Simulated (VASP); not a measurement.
Data:

```xyz
2
Lattice="2.8725 0.0000 0.0000 0.0000 2.8241 0.0000 0.0000 0.0000 4.0770" Properties=species:S:1:pos:R:3 pbc="T T T"
Ti     0.0000     0.0000     0.0000
Al     1.4791     1.4121     2.0385
```

The numbers are results of PBE GGA, VASP's PBE PAW potentials (set 64) (plane waves; VASP 6.6.1), not measurements. Numerical set-up: 400 eV cut-off, 11×12×8 Γ-centred mesh, first-order Methfessel-Paxton smearing of 0.10 eV, potentials Ti_sv Al.

Task: Which forces act on the atoms, in eV/Å?

Result: 
| atom | Fx | Fy | Fz |
|---|---|---|---|
| Ti1 | 0.179 | 0.000 | 0.000 |
| Al2 | -0.179 | 0.000 | 0.000 |

Task: Give the stress tensor in GPa (positive for a compressed cell).

Result: 
```
-3.98   0.00   0.00
 0.00  -1.21   0.00
 0.00   0.00  -1.77
```
The pressure is its mean diagonal, -2.32 GPa.

The compound is TiAl in the L1_0 structure. The cell was not relaxed at this level, atoms are displaced from their ideal sites. The electron count is odd and the run is not spin-polarised, which forces a metal.
